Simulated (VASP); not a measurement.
Level of theory: PBEsol GGA, VASP's PBE PAW potentials (set 64) (plane waves; VASP).

The input files of a VASP run:

KPOINTS:
```
Automatic mesh
0
Gamma
14 14 14
0 0 0
```

**INCAR**
```
NSW = 40   # most ionic steps
SIGMA = 0.1   # width (eV)
LASPH = .TRUE.
ENCUT = 600   # plane-wave cut-off (eV)
LCHARG = .FALSE.
EDIFF = 1E-7   # SCF stop (eV)
ALGO = Normal   # blocked Davidson
EDIFFG = -0.01   # ionic stop
PREC = Accurate
ISMEAR = 1
PSTRESS = 10   # kbar
LMAXMIX = 4   # l cut-off of mixed one-centre charges
ISIF = 3
LWAVE = .FALSE.
LREAL = .FALSE.
SYSTEM = NbC
GGA = PS
IBRION = 2
NELM = 100
```

### POSCAR
```
NbC
1.0
  0.0000000000   2.2240795032   2.2240795032
  2.2240795032   0.0000000000   2.2240795032
  2.2240795032   2.2240795032   0.0000000000
Nb C
1 1
Cart
  0.0000000000   0.0000000000   0.0000000000
  2.2240795032   2.2240795032   2.2240795032
```

POTCAR, in this order: Nb_sv C (PBE.64 set). Program: vasp_std.

Output of the run:

**OSZICAR**
```
       N       E                     dE             d eps       ncg     rms          rms(c)
DAV:   1     0.163696536902E+03    0.16370E+03   -0.10066E+04  2504   0.159E+03
DAV:   2    -0.144357510713E+02   -0.17813E+03   -0.17032E+03  2784   0.527E+02
DAV:   3    -0.247563761571E+02   -0.10321E+02   -0.98700E+01  3592   0.102E+02
DAV:   4    -0.254137127336E+02   -0.65734E+00   -0.65098E+00  3788   0.260E+01
DAV:   5    -0.254418398709E+02   -0.28127E-01   -0.28102E-01  3876   0.450E+00    0.133E+01
DAV:   6    -0.219856660489E+02    0.34562E+01   -0.17651E+01  3888   0.378E+01    0.394E+00
DAV:   7    -0.218699731494E+02    0.11569E+00   -0.64841E-01  3316   0.881E+00    0.236E+00
DAV:   8    -0.218614978378E+02    0.84753E-02   -0.12802E-01  3096   0.352E+00    0.494E-01
DAV:   9    -0.218593985895E+02    0.20992E-02   -0.27251E-02  3712   0.117E+00    0.310E-01
DAV:  10    -0.218594141825E+02   -0.15593E-04   -0.14027E-03  3320   0.480E-01    0.952E-02
DAV:  11    -0.218593309808E+02    0.83202E-04   -0.63112E-04  3656   0.195E-01    0.275E-02
DAV:  12    -0.218593304043E+02    0.57648E-06   -0.34871E-05  3944   0.858E-02    0.731E-03
DAV:  13    -0.218593294861E+02    0.91824E-06   -0.41408E-06  3980   0.202E-02    0.244E-03
DAV:  14    -0.218593296227E+02   -0.13661E-06   -0.40826E-07  3052   0.118E-02    0.138E-03
DAV:  15    -0.218593295824E+02    0.40251E-07   -0.41322E-08  1684   0.340E-03
   1 F= -.21721998E+02 E0= -.21721702E+02  d E =-.217220E+02
       N       E                     dE             d eps       ncg     rms          rms(c)
DAV:   1    -0.218717445700E+02   -0.12415E-01   -0.52491E-01  2648   0.118E+01    0.105E+00
DAV:   2    -0.218588646248E+02    0.12880E-01   -0.45527E-02  3092   0.331E+00    0.369E-01
DAV:   3    -0.218562588116E+02    0.26058E-02   -0.10171E-02  4336   0.107E+00    0.122E-01
DAV:   4    -0.218564827333E+02   -0.22392E-03   -0.79796E-04  4268   0.237E-01    0.898E-02
DAV:   5    -0.218567651897E+02   -0.28246E-03   -0.72566E-04  4520   0.227E-01    0.409E-02
DAV:   6    -0.218567671359E+02   -0.19462E-05   -0.15019E-05  2820   0.420E-02    0.333E-02
DAV:   7    -0.218567662408E+02    0.89506E-06   -0.23112E-05  3048   0.514E-02    0.438E-03
DAV:   8    -0.218567656202E+02    0.62065E-06   -0.35289E-06  4024   0.175E-02    0.209E-03
DAV:   9    -0.218567656134E+02    0.67816E-08   -0.88990E-08  1852   0.448E-03
   2 F= -.21720957E+02 E0= -.21720655E+02  d E =0.104113E-02
       N       E                     dE             d eps       ncg     rms          rms(c)
DAV:   1    -0.218661082479E+02   -0.93426E-02   -0.24737E-01  2656   0.809E+00    0.707E-01
DAV:   2    -0.218601717263E+02    0.59365E-02   -0.22199E-02  3108   0.229E+00    0.255E-01
DAV:   3    -0.218589210065E+02    0.12507E-02   -0.45543E-03  4352   0.725E-01    0.784E-02
DAV:   4    -0.218590087459E+02   -0.87739E-04   -0.42717E-04  4404   0.176E-01    0.614E-02
DAV:   5    -0.218591236094E+02   -0.11486E-03   -0.30374E-04  4624   0.142E-01    0.230E-02
DAV:   6    -0.218591249333E+02   -0.13239E-05   -0.58764E-06  2832   0.254E-02    0.277E-02
DAV:   7    -0.218591219889E+02    0.29444E-05   -0.24140E-05  2940   0.447E-02    0.476E-03
DAV:   8    -0.218591220801E+02   -0.91198E-07   -0.11978E-06  3476   0.153E-02    0.392E-03
DAV:   9    -0.218591217295E+02    0.35067E-06   -0.99818E-08  1572   0.483E-03    0.110E-03
DAV:  10    -0.218591217588E+02   -0.29326E-07   -0.54319E-08  1424   0.296E-03
   3 F= -.21722267E+02 E0= -.21721969E+02  d E =-.269200E-03
```

File OUTCAR:
```
------------------------ aborting loop because EDIFF is reached ----------------------------------------
  FORCE on cell =-STRESS in cart. coord.  units (eV):
  Direction    XX          YY          ZZ          XY          YZ          ZX
  --------------------------------------------------------------------------------------
  Total        0.1369921      0.1369921      0.1369921     -0.0000000      0.0000000     -0.0000000
  in kB       10.0100558     10.0100558     10.0100558     -0.0000000      0.0000000     -0.0000000
  external PRESSURE =       0.0100558 kB  Pullay stress =      10.0000000 kB
  volume of cell :       21.93
      direct lattice vectors                 reciprocal lattice vectors
     0.000000000  2.221501390  2.221501390    -0.225073008  0.225073008  0.225073008
     2.221501390 -0.000000000  2.221501390     0.225073008 -0.225073008  0.225073008
     2.221501390  2.221501390 -0.000000000     0.225073008  0.225073008 -0.225073008
  FREE ENERGIE OF THE ION-ELECTRON SYSTEM (eV)
  ---------------------------------------------------
  free  energy   TOTEN  =       -21.8591217588 eV

  energy  without entropy=      -21.8582268370  energy(sigma->0) =      -21.85882345
  enthalpy is  TOTEN    =       -21.7222672276 eV   P V=        0.1368545312

 reached required accuracy - stopping structural energy minimisation
```
(Selected blocks of OUTCAR.)

### CONTCAR
```
NbC
   1.00000000000000
     0.0000000000000000    2.2215013901531528    2.2215013901531528
     2.2215013901531528   -0.0000000000000000    2.2215013901531528
     2.2215013901531528    2.2215013901531528   -0.0000000000000000
  Nb              C
     1     1
Direct
     0.0000000000000000    0.0000000000000000    0.0000000000000000
     0.5000000000000000    0.5000000000000000    0.5000000000000000
```

### OUTCAR
```
 val. band max:       12.6999558842   @ k =   0.1429   0.0714   0.0000

 cond. band min:      12.8096368572   @ k =  -0.2143   0.2143   0.0714


 Fermi energy:        12.8042756755

 k-point     1 :       0.0000    0.0000    0.0000
  band No.  band energies     occupation
      1     -42.8719      2.00000
      2     -18.5944      2.00000
      3     -18.5944      2.00000
      4     -18.5944      2.00000
      5      -0.8000      2.00000
      6      11.3651      2.00000
      7      11.3651      2.00000
      8      11.3651      2.00000
      9      12.5041      2.00018
     10      12.5041      2.00018
     11      12.5041      2.00018
     12      13.0926     -0.00035

 k-point     2 :       0.0714    0.0000    0.0000
  band No.  band energies     occupation
      1     -42.8661      2.00000
      2     -18.6427      2.00000
      3     -18.5988      2.00000
      4     -18.5988      2.00000
      5      -0.6655      2.00000
      6      10.7849      2.00000
      7      11.1169      2.00000
      8      11.1169      2.00000
      9      11.8702      2.00000
     10      11.8702      2.00000
     11      12.8305      0.57314
     12      14.2387     -0.00000

 k-point     3 :       0.1429    0.0000    0.0000
  band No.  band energies     occupation
      1     -42.8499      2.00000
      2     -18.7760      2.00000
      3     -18.6112      2.00000
      4     -18.6112      2.00000
      5      -0.2787      2.00000
      6       9.7211      2.00000
      7      10.1555      2.00000
      8      10.1555      2.00000
      9      12.0739      2.00000
     10      12.0739      2.00000
     11      13.2572     -0.00000
     12      15.7692      0.00000

 k-point     4 :       0.2143    0.0000    0.0000
  band No.  band energies     occupation
      1     -42.8264      2.00000
      2     -18.9638      2.00000
      3     -18.6290      2.00000
      4     -18.6290      2.00000
      5       0.3157      2.00000
      6       8.5577      2.00000
...
```

The compound is NbC in the rock salt structure. This run relaxes it under an external pressure of 1 GPa. Symmetry was kept, so distortions that lower it aren't found. The electron count is odd and the run is not spin-polarised, which forces a metal.
